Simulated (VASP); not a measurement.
Level of theory: PBE GGA with D3 dispersion (Becke-Johnson damping), VASP's PBE PAW potentials (set 64) (plane waves; VASP 6.6.1).

A VASP calculation is set up with these files.

### POSCAR
```
TiSe2 monolayer
1
    3.4245271852    -0.0000000000     0.0000000000
   -1.7122635926     2.9657275977     0.0000000000
    0.0000000000     0.0000000000    19.5657512593
Se Ti
2 1
Direct
  0.6666670000   0.3333330000   0.4203620759
  0.3333330000   0.6666670000   0.5796379241
  1.0000000000   0.0000000000   0.5000000000
```

KPOINTS:
```
kpoints
0
G
  18 18 1
0 0 0
```

**INCAR**
```
! general
SYSTEM =TiSe2 monolayer
PREC   =Accurate
ENCUT  =400
LREAL  =.FALSE.
LASPH  =.TRUE.

! electronic loop
EDIFF  =1E-6
NELM   =100
ALGO   =Normal
LMAXMIX=4

! smearing
ISMEAR =1
SIGMA  =0.1

! functional
GGA    =PE
IVDW   =12

! ions
IBRION =2
NSW    =30
ISIF   =2
EDIFFG =-0.02

! output
LWAVE  =.FALSE.
LCHARG =.FALSE.
```

POTCAR, in this order: Se Ti_sv (PBE.64 set). Program: vasp_std.

Output of the run:

**OSZICAR**
```
       N       E                     dE             d eps       ncg     rms          rms(c)
DAV:   1     0.154777367454E+03    0.15478E+03   -0.10321E+04  1456   0.100E+03
DAV:   2    -0.233851116012E+00   -0.15501E+03   -0.15361E+03  1544   0.266E+02
DAV:   3    -0.199944127204E+02   -0.19761E+02   -0.19555E+02  2160   0.853E+01
DAV:   4    -0.208395539464E+02   -0.84514E+00   -0.84485E+00  1568   0.172E+01
DAV:   5    -0.208965474154E+02   -0.56993E-01   -0.56992E-01  1896   0.345E+00    0.130E+01
DAV:   6    -0.195249870078E+02    0.13716E+01   -0.40597E+01  1616   0.480E+01    0.104E+01
DAV:   7    -0.185365367140E+02    0.98845E+00   -0.28051E+01  1704   0.366E+01    0.549E+00
DAV:   8    -0.181506801765E+02    0.38586E+00   -0.44588E+00  1432   0.163E+01    0.168E+00
DAV:   9    -0.181214186439E+02    0.29262E-01   -0.19952E-01  1416   0.383E+00    0.692E-01
DAV:  10    -0.181166681390E+02    0.47505E-02   -0.36283E-02  1624   0.134E+00    0.207E-01
DAV:  11    -0.181156209666E+02    0.10472E-02   -0.35917E-03  1536   0.456E-01    0.128E-01
DAV:  12    -0.181153007143E+02    0.32025E-03   -0.18899E-03  1728   0.288E-01    0.361E-02
DAV:  13    -0.181152432295E+02    0.57485E-04   -0.65320E-04  1432   0.112E-01    0.216E-02
DAV:  14    -0.181154620398E+02   -0.21881E-03   -0.25982E-04  1576   0.724E-02    0.210E-02
DAV:  15    -0.181157022389E+02   -0.24020E-03   -0.59263E-05  1448   0.480E-02    0.127E-02
DAV:  16    -0.181157712259E+02   -0.68987E-04   -0.27410E-05  1592   0.328E-02    0.808E-03
DAV:  17    -0.181158014445E+02   -0.30219E-04   -0.15561E-05  1368   0.255E-02    0.398E-03
DAV:  18    -0.181158215650E+02   -0.20120E-04   -0.16019E-06  1152   0.571E-03    0.140E-03
DAV:  19    -0.181158407257E+02   -0.19161E-04   -0.10316E-06  1024   0.338E-03    0.218E-03
DAV:  20    -0.181158501682E+02   -0.94425E-05   -0.39854E-07   992   0.306E-03    0.963E-04
DAV:  21    -0.181158612909E+02   -0.11123E-04   -0.10231E-06  1096   0.503E-03    0.720E-04
DAV:  22    -0.181158632493E+02   -0.19585E-05   -0.14714E-07   936   0.261E-03    0.174E-04
DAV:  23    -0.181158639097E+02   -0.66038E-06   -0.37481E-08   808   0.716E-04
   1 F= -.19070450E+02 E0= -.19070933E+02  d E =-.190705E+02
       N       E                     dE             d eps       ncg     rms          rms(c)
DAV:   1    -0.181275865389E+02   -0.11723E-01   -0.63330E-01  1184   0.381E+00    0.303E-01
DAV:   2    -0.181297869762E+02   -0.22004E-02   -0.30205E-02  1192   0.108E+00    0.216E-01
DAV:   3    -0.181296895643E+02    0.97412E-04   -0.25211E-03  1728   0.410E-01    0.116E-01
DAV:   4    -0.181297179402E+02   -0.28376E-04   -0.19573E-03  1664   0.283E-01    0.110E-01
DAV:   5    -0.181296290492E+02    0.88891E-04   -0.96342E-04  1488   0.226E-01    0.189E-02
DAV:   6    -0.181296282225E+02    0.82674E-06   -0.22293E-05  1264   0.436E-02    0.575E-03
DAV:   7    -0.181296280562E+02    0.16632E-06   -0.42221E-06  1344   0.139E-02
   2 F= -.19080523E+02 E0= -.19080918E+02  d E =-.100727E-01
       N       E                     dE             d eps       ncg     rms          rms(c)
DAV:   1    -0.181336880975E+02   -0.40599E-02   -0.43504E-01  1184   0.315E+00    0.251E-01
DAV:   2    -0.181352143838E+02   -0.15263E-02   -0.20654E-02  1184   0.881E-01    0.174E-01
DAV:   3    -0.181351555052E+02    0.58879E-04   -0.17505E-03  1744   0.336E-01    0.943E-02
DAV:   4    -0.181351678390E+02   -0.12334E-04   -0.13715E-03  1664   0.236E-01    0.900E-02
DAV:   5    -0.181351092820E+02    0.58557E-04   -0.64650E-04  1488   0.184E-01    0.156E-02
DAV:   6    -0.181351087225E+02    0.55947E-06   -0.15541E-05  1288   0.362E-02    0.488E-03
DAV:   7    -0.181351088552E+02   -0.13266E-06   -0.27071E-06  1000   0.114E-02
   3 F= -.19082921E+02 E0= -.19083180E+02  d E =-.124709E-01
```

File OUTCAR:
```
------------------------ aborting loop because EDIFF is reached ----------------------------------------
 Edisp (eV)   -0.94781
  FORCE on cell =-STRESS in cart. coord.  units (eV):
  Direction    XX          YY          ZZ          XY          YZ          ZX
  --------------------------------------------------------------------------------------
  Total       0.82234     0.82234    -0.11867     0.00000    -0.00000     0.00000
  in kB       6.63031     6.63031    -0.95683     0.00000    -0.00000     0.00000
  external pressure =        4.10 kB  Pullay stress =        0.00 kB
  volume of cell :      198.71
      direct lattice vectors                 reciprocal lattice vectors
     3.424527185  0.000000000  0.000000000     0.292011115  0.168592692  0.000000000
    -1.712263593  2.965727598  0.000000000     0.000000000  0.337185384  0.000000000
     0.000000000  0.000000000 19.565751259     0.000000000  0.000000000  0.051109717
 POSITION                                       TOTAL-FORCE (eV/Angst)
 -----------------------------------------------------------------------------------
      1.71227      0.98857      8.19094         0.000000     -0.000000      0.007119
     -0.00000      1.97715     11.37482        -0.000000      0.000000     -0.007119
      0.00000      0.00000      9.78288         0.000000      0.000000      0.000000
 -----------------------------------------------------------------------------------
    total drift:                                0.000000      0.000000      0.000000
  FREE ENERGIE OF THE ION-ELECTRON SYSTEM (eV)
  ---------------------------------------------------
  free  energy   TOTEN  =       -19.0829213293 eV

  energy  without entropy=      -19.0836972548  energy(sigma->0) =      -19.08317997

 reached required accuracy - stopping structural energy minimisation
```
(Selected blocks of OUTCAR.)

File CONTCAR:
```
TiSe2 monolayer
   1.00000000000000
     3.4245271852000001    0.0000000000000000    0.0000000000000000
    -1.7122635926000001    2.9657275976999999    0.0000000000000000
     0.0000000000000000    0.0000000000000000   19.5657512593000007
  Se              Ti
     2     1
Direct
     0.6666669999999968    0.3333330000000032    0.4186363866673444
     0.3333330000000032    0.6666669999999968    0.5813636133326555
     0.0000000000000000    0.0000000000000000    0.5000000000000000
```

The cell holds a wide vacuum, so values per volume refer to the whole cell.

The cell is a sheet with vacuum, built from a generated structure.
